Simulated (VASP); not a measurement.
# ScIr (Pm-3m) in VASP: electric field gradients with r2SCAN

Aim: the electric field gradients of ScIr with r2SCAN.

All numbers are computed with VASP 6.6.1; they aren't measurements. Logs are shortened: lines on timing, memory, paths and dates and some standing lists are left out, and cuts for length are marked.

**1. The cell of the first run**

The structure is cubic, space group Pm-3m (No. 221). Conventional cell: a = 3.212 Å, b = 3.212 Å, c = 3.212 Å, α = 90.00°, β = 90.00°, γ = 90.00°. Sc (site symmetry m-3m) has 8 Ir at 2.78 Å and 6 Sc at 3.21 Å within 3.7 Å. Ir (site symmetry m-3m) has 8 Sc at 2.78 Å and 6 Ir at 3.21 Å within 3.7 Å.

**2. Electric field gradients, r2SCAN**

POSCAR reads:

```
ScIr
1.0
    3.2123544434      0.0000000000      0.0000000000
    0.0000000000      3.2123544434      0.0000000000
    0.0000000000      0.0000000000      3.2123544434
Sc Ir
1 1
Direct
    0.5000000000      0.5000000000      0.5000000000
    0.0000000000      0.0000000000      0.0000000000
```

INCAR.step1 reads:

```
PREC     = Accurate       # precision mode
ENCUT    = 440            # plane-wave cutoff, eV
ISMEAR   = -1             # smearing method
SIGMA    = 0.05           # smearing width, eV
LREAL    = False          # projectors in reciprocal space
LASPH    = True           # aspherical terms in the spheres
NELM     = 120            # most SCF steps
NBANDS   = 17             # bands
GGA      = PE             # functional
ALGO     = Normal         # electronic algorithm
EDIFF    = 1E-5           # SCF threshold, eV
LWAVE    = True           # write WAVECAR
LCHARG   = False          # write CHGCAR
GGA_COMPAT= False
```

INCAR.step2 reads:

```
PREC     = Accurate       # precision mode
ENCUT    = 440            # plane-wave cutoff, eV
EDIFF    = 1E-8           # SCF threshold, eV
ISMEAR   = -1             # smearing method
SIGMA    = 0.05           # smearing width, eV
LREAL    = False          # projectors in reciprocal space
LASPH    = True           # aspherical terms in the spheres
NELM     = 120            # most SCF steps
ALGO     = Normal         # electronic algorithm
ISIF     = 2              # what is computed and relaxed
LWAVE    = False          # write WAVECAR
LCHARG   = False          # write CHGCAR
METAGGA  = R2SCAN         # meta-GGA
LMIXTAU  = True         
LEFG     = True         
NBANDS   = 17             # bands
ISTART   = 1            
GGA_COMPAT= False
```

KPOINTS reads:

```
regular mesh
0
Gamma
  13 13 13
```

Potentials or basis: VASP PAW PBE potentials, release 64 (Sc_sv, Ir).

On the command line:

```bash
cat potpaw_PBE.64/Sc_sv/POTCAR potpaw_PBE.64/Ir/POTCAR > POTCAR
cp INCAR.step1 INCAR
mpirun -np 1 vasp_std > vasp.out
cp INCAR.step2 INCAR
mpirun -np 1 vasp_std > vasp.out
```

OUTCAR:

```text
PREC = Accurate
   ENCUT = 440
   EDIFF = 1E-8
   ISMEAR = -1
   LREAL = False
   LASPH = True
   NELM = 120
   ISIF = 2
   METAGGA = R2SCAN
   ISTART = 1

 ion  position               nearest neighbor table
   1  0.500  0.500  0.500-   2 2.78   2 2.78   2 2.78   2 2.78   2 2.78   2 2.78   2 2.78   2 2.78

   2  0.000  0.000  0.000-   1 2.78   1 2.78   1 2.78   1 2.78   1 2.78   1 2.78   1 2.78   1 2.78

  LATTYP: Found a simple cubic cell.
 ALAT       =     3.2123544434

  Lattice vectors:

 A1 = (   3.2123544434,   0.0000000000,   0.0000000000)
 A2 = (   0.0000000000,   3.2123544434,   0.0000000000)
 A3 = (   0.0000000000,   0.0000000000,   3.2123544434)

Analysis of symmetry for initial positions (statically):
=====================================================================
 Subroutine PRICEL returns:
 Original cell was already a primitive cell.

 Routine SETGRP: Setting up the symmetry group for a
 simple cubic supercell.

 Subroutine GETGRP returns: Found 48 space group operations
 (whereof 48 operations were pure point group operations)
 out of a pool of 48 trial point group operations.

The static configuration has the point symmetry O_h .

Analysis of symmetry for dynamics (positions and initial velocities):
=====================================================================
 Subroutine PRICEL returns:
 Original cell was already a primitive cell.

 Routine SETGRP: Setting up the symmetry group for a
 simple cubic supercell.

 Subroutine GETGRP returns: Found 48 space group operations
 (whereof 48 operations were pure point group operations)
 out of a pool of 48 trial point group operations.

The dynamic configuration has the point symmetry O_h .

 Subroutine INISYM returns: Found 48 space group operations
 (whereof 48 operations are pure point group operations),
 and found     1 'primitive' translations

----------------------------------------------------------------------------------------

                                     Primitive cell

  volume of cell :      33.1490

  direct lattice vectors                    reciprocal lattice vectors
     3.212354443  0.000000000  0.000000000     0.311298151  0.000000000  0.000000000
[... 123 lines left out ...]

 number of electron      20.0000007 magnetization

 Free energy of the ion-electron system (eV)
  ---------------------------------------------------
  ext. energy  EPLUGINS =         0.00000000
  ---------------------------------------------------
  free energy    TOTEN  =       -66.03570410 eV

  energy without entropy =      -66.03364776  energy(sigma->0) =      -66.03467593

 E-fermi :   7.2441     XC(G=0): -13.3205

 val. band max:        7.2218389868   @ k =   0.4615   0.4615   0.0000
 cond. band min:       7.3024576404   @ k =   0.4615   0.4615   0.4615
 fundamental gap:      0.0806186535
 Fermi energy:         7.2441057378

 k-point     1 :       0.0000    0.0000    0.0000
  band No.  band energies     occupation
      1     -44.1172      2.00000
      2     -21.6803      2.00000
      3     -21.6803      2.00000
      4     -21.6803      2.00000
      5      -1.1396      2.00000
      6       2.1310      2.00000
[... 457 lines left out ...]
      4     -21.6487      2.00000
      5       1.6892      2.00000
      6       2.6758      2.00000
[... 9 lines left out ...]
     16      12.5257      0.00000
     17      16.4773      0.00000

 [... further k-points ...]

------------------------ aborting loop because EDIFF is reached ----------------------------------------

  FORCE on cell =-STRESS in cart. coord.  units (eV):
  Direction    XX          YY          ZZ          XY          YZ          ZX
  --------------------------------------------------------------------------------------
  -------------------------------------------------------------------------------------
  Total        0.2004242      0.2004242      0.2004242     -0.0000000      0.0000000     -0.0000000
  in kB        9.6870226      9.6870226      9.6870226     -0.0000000      0.0000000     -0.0000000
  external PRESSURE =       9.6870226 kB  Pullay stress =       0.0000000 kB

 VOLUME and BASIS-vectors are now :
 -----------------------------------------------------------------------------
  energy-cutoff  :      440.00
  volume of cell :       33.15
      direct lattice vectors                 reciprocal lattice vectors
     3.212354443  0.000000000  0.000000000     0.311298151  0.000000000  0.000000000
     0.000000000  3.212354443  0.000000000     0.000000000  0.311298151  0.000000000
     0.000000000  0.000000000  3.212354443     0.000000000  0.000000000  0.311298151

 POSITION                                       TOTAL-FORCE (eV/Angst)
 -----------------------------------------------------------------------------------
      1.60618      1.60618      1.60618         0.000000      0.000000      0.000000
      0.00000      0.00000      0.00000         0.000000      0.000000      0.000000
 -----------------------------------------------------------------------------------
    total drift:                                0.000000      0.000000     -0.000000

  FREE ENERGIE OF THE ION-ELECTRON SYSTEM (eV)
  ---------------------------------------------------
  free  energy   TOTEN  =       -66.0357040994 eV

  energy  without entropy=      -66.0336477563  energy(sigma->0) =      -66.03467593

 Electric field gradients (V/A^2)
---------------------------------------------------------------------
 ion       V_xx      V_yy      V_zz      V_xy      V_xz      V_yz
---------------------------------------------------------------------
   1      -0.000    -0.000     0.000     0.000    -0.000     0.000
   2       0.000     0.000     0.000    -0.000     0.000     0.000
---------------------------------------------------------------------

 Electric field gradients after diagonalization (V/A^2)
 (convention: |V_zz| > |V_xx| > |V_yy|)
----------------------------------------------------------------------
 ion       V_xx      V_yy      V_zz     asymmetry (V_yy - V_xx)/ V_zz
----------------------------------------------------------------------
   1       0.000    -0.000    -0.000       0.827
   2       0.000     0.000     0.000      -0.230
----------------------------------------------------------------------

           NMR quadrupolar parameters

 Cq : quadrupolar parameter    Cq=e*Q*V_zz/h
 eta: asymmetry parameters     (V_yy - V_xx)/ V_zz
 Q  : nuclear electric quadrupole moment in mb (millibarn)
----------------------------------------------------------------------
 ion       Cq(MHz)       eta       Q (mb)
----------------------------------------------------------------------
   1      -0.000       0.827       1.000
   2       0.000      -0.230       1.000
----------------------------------------------------------------------
```

OSZICAR.step1:

```text
N       E                     dE             d eps       ncg     rms          rms(c)
DAV:   1     0.186254176781E+03    0.18625E+03   -0.92538E+03  2960   0.111E+03
DAV:   2    -0.996647547720E+01   -0.19622E+03   -0.18955E+03  2912   0.378E+02
DAV:   3    -0.181355536524E+02   -0.81691E+01   -0.79205E+01  3657   0.860E+01
DAV:   4    -0.183369949194E+02   -0.20144E+00   -0.20082E+00  3796   0.147E+01
DAV:   5    -0.183414049506E+02   -0.44100E-02   -0.44094E-02  3884   0.194E+00    0.115E+01
DAV:   6    -0.173641830863E+02    0.97722E+00   -0.14498E+00  3814   0.176E+01    0.460E+00
DAV:   7    -0.171911163665E+02    0.17307E+00   -0.83953E-01  3624   0.864E+00    0.131E+00
DAV:   8    -0.171636182121E+02    0.27498E-01   -0.18143E-01  4746   0.431E+00    0.630E-01
DAV:   9    -0.171582539206E+02    0.53643E-02   -0.23219E-02  3586   0.209E+00    0.212E-01
DAV:  10    -0.171576520272E+02    0.60189E-03   -0.24620E-03  4357   0.599E-01    0.449E-02
DAV:  11    -0.171576620993E+02   -0.10072E-04   -0.11842E-04  4337   0.129E-01    0.153E-02
DAV:  12    -0.171576595596E+02    0.25397E-05   -0.74326E-06  1682   0.421E-02
   1 F= -.17157660E+02 E0= -.17156300E+02  d E =-.271892E-02
```

It took 2.2 min on 1 thread of Intel Xeon 8481C, shared host; peak memory 0.17 GiB.

What came out:

| Item | Value |
| --- | --- |
| Free energy | -66.0357 eV |
| Pressure | 1.0 GPa |
| Largest electric field gradient by atom | under 0.05 V/Å² on every atom |

Caveat: the PAW data sets were made with another functional, which shifts forces and pressure a little; spin-orbit coupling is left out, which moves the levels of the heavy elements.
